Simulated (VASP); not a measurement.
Calculation: PBEsol GGA with spin-orbit coupling, VASP's PBE PAW potentials (set 64) (plane waves; VASP).

VASP ran on this input.

### INCAR
```
NELM = 100
PREC = Accurate
LCHARG = F
ISMEAR = -1   ! Fermi-Dirac
LMAXMIX = 4
LNONCOLLINEAR = T
SYSTEM = MnI2
SIGMA = 0.05   ! width (eV)
LORBIT = 11
LASPH = T   ! aspherical one-centre terms
LSORBIT = T
ISYM = 0
ALGO = Normal   ! blocked Davidson
EDIFF = 1E-6
LWAVE = F
GGA_COMPAT = F
ISIF = 2   ! forces and stress, cell fixed
ENCUT = 300
GGA = PS   ! PBEsol
LREAL = F   ! projection in real space or not
```

### POSCAR
```
MnI2
4.168580
  1.0000000000   0.0000000000   0.0000000000
 -0.5000000000   0.8660253612   0.0000000000
  0.0000000000   0.0000000000   1.7143007931
Mn I
1 2
Cart
  0.0000000000   0.0000000000   0.0000000000
 -0.0000005000   0.5773505294   0.3958149101
  0.5000005000   0.2886748317   1.3184858830
```

### KPOINTS
```
Automatic mesh
0
Gamma
5 5 3
0 0 0
```

POTCAR, in this order: Mn_pv I (PBE.64 set). Program: vasp_ncl. The INCAR's line for the spin-polarised start is left out here.

The resulting files:

### OSZICAR
```
       N       E                     dE             d eps       ncg     rms          rms(c)
DAV:   1     0.158081433346E+03    0.15808E+03   -0.10107E+04  6692   0.832E+02
DAV:   2    -0.217670967982E+01   -0.16026E+03   -0.15370E+03  6414   0.248E+02
DAV:   3    -0.148307468668E+02   -0.12654E+02   -0.12542E+02  6624   0.718E+01
DAV:   4    -0.151829475230E+02   -0.35220E+00   -0.35192E+00  7850   0.123E+01
DAV:   5    -0.151869207553E+02   -0.39732E-02   -0.39729E-02  6756   0.124E+00    0.109E+01
DAV:   6    -0.144597584892E+02    0.72716E+00   -0.76894E+00  6536   0.313E+01    0.976E+00
DAV:   7    -0.144940741147E+02   -0.34316E-01   -0.71175E-01  6428   0.111E+01    0.547E+00
DAV:   8    -0.144938047654E+02    0.26935E-03   -0.76390E-02  6876   0.280E+00    0.280E+00
DAV:   9    -0.144891760277E+02    0.46287E-02   -0.15917E-02  6838   0.188E+00    0.669E-01
DAV:  10    -0.144901294322E+02   -0.95340E-03   -0.37225E-03  6458   0.500E-01    0.203E-01
DAV:  11    -0.144902290556E+02   -0.99623E-04   -0.16210E-04  6438   0.134E-01    0.967E-02
DAV:  12    -0.144902557762E+02   -0.26721E-04   -0.11634E-04  6856   0.898E-02    0.615E-02
DAV:  13    -0.144902662966E+02   -0.10520E-04   -0.60337E-05  6480   0.604E-02    0.335E-02
DAV:  14    -0.144902659776E+02    0.31901E-06   -0.34123E-05  6408   0.389E-02    0.213E-02
DAV:  15    -0.144902651867E+02    0.79090E-06   -0.19987E-05  6330   0.290E-02    0.134E-02
DAV:  16    -0.144902665387E+02   -0.13520E-05   -0.24360E-05  6240   0.306E-02    0.157E-02
DAV:  17    -0.144902648293E+02    0.17094E-05   -0.12822E-05  6336   0.234E-02    0.404E-03
DAV:  18    -0.144902649351E+02   -0.10578E-06   -0.98166E-07  5190   0.725E-03
   1 F= -.14490265E+02 E0= -.14490258E+02  d E =-.130550E-04  mag=    -0.0004     0.0005     4.9924
```

**OUTCAR**
```
------------------------ aborting loop because EDIFF is reached ----------------------------------------
  FORCE on cell =-STRESS in cart. coord.  units (eV):
  Direction    XX          YY          ZZ          XY          YZ          ZX
  --------------------------------------------------------------------------------------
  Total       -1.3275544     -1.3275700     -0.9868560     -0.0000229     -0.0000038      0.0000166
  in kB      -19.7779313    -19.7781626    -14.7021990     -0.0003404     -0.0000572      0.0002479
  external PRESSURE =     -18.0860976 kB  Pullay stress =       0.0000000 kB
  volume of cell :      107.54
      direct lattice vectors                 reciprocal lattice vectors
     4.168580000  0.000000000  0.000000000     0.239889843  0.138500472  0.000000000
    -2.084290000  3.610096000  0.000000000     0.000000000  0.277000944  0.000000000
     0.000000000  0.000000000  7.146200000     0.000000000  0.000000000  0.139934511
 POSITION                                       TOTAL-FORCE (eV/Angst)
 -----------------------------------------------------------------------------------
      0.00000      0.00000      0.00000         0.000003     -0.000002      0.000003
     -0.00000      2.40673      1.64999        -0.000011     -0.000001     -0.234824
      2.08429      1.20336      5.49621         0.000008      0.000003      0.234821
 -----------------------------------------------------------------------------------
    total drift:                               -0.000006      0.000006     -0.000009
  FREE ENERGIE OF THE ION-ELECTRON SYSTEM (eV)
  ---------------------------------------------------
  free  energy   TOTEN  =       -14.4902649351 eV

  energy  without entropy=      -14.4902518801  energy(sigma->0) =      -14.49025841

 total charge

# of ion       s       p       d       tot
------------------------------------------
    1        0.210   6.140   4.904  11.254
    2        1.508   2.766   0.018   4.292
    3        1.508   2.766   0.018   4.292
--------------------------------------------------
tot          3.226  11.673   4.940  19.839

 magnetization (x)

# of ion       s       p       d       tot
------------------------------------------
    1       -0.000  -0.000  -0.000  -0.000
    2       -0.000  -0.000  -0.000  -0.000
    3       -0.000  -0.000  -0.000  -0.000
--------------------------------------------------
tot         -0.000  -0.000  -0.000  -0.000

 magnetization (y)

# of ion       s       p       d       tot
------------------------------------------
    1        0.000   0.000   0.000   0.000
    2        0.000   0.000   0.000   0.000
    3       -0.000   0.000   0.000   0.000
--------------------------------------------------
tot          0.000   0.000   0.000   0.000

 magnetization (z)

# of ion       s       p       d       tot
------------------------------------------
    1        0.039   0.028   4.300   4.366
    2        0.009   0.080   0.005   0.094
    3        0.009   0.080   0.005   0.094
--------------------------------------------------
tot          0.056   0.189   4.310   4.555

 Ion:    1  E_soc:     -0.0260713

 Ion:    2  E_soc:     -0.2655032

 Ion:    3  E_soc:     -0.2655032
```
(Selected blocks of OUTCAR.)

At this cut-off the stress carries a Pulay error, which pulls relaxed volumes low. The run starts from a moment of 4 μB on Mn along z. With one Mn per cell the order is ferromagnetic, whereas real MnI2 orders as a spin helix at low temperature.

The structure comes from a computed database's MnI2 entry (P-3m1); how it stands against other phases isn't given here. The cell was not relaxed at this level. The run is one of a series of settings (GGA_COMPAT = .FALSE., ISPIN removed, ISYM = 0, LNONCOLLINEAR = .TRUE., LSORBIT = .TRUE., another spin-polarised start, program vasp_ncl against the base run), some of them coarse on purpose.
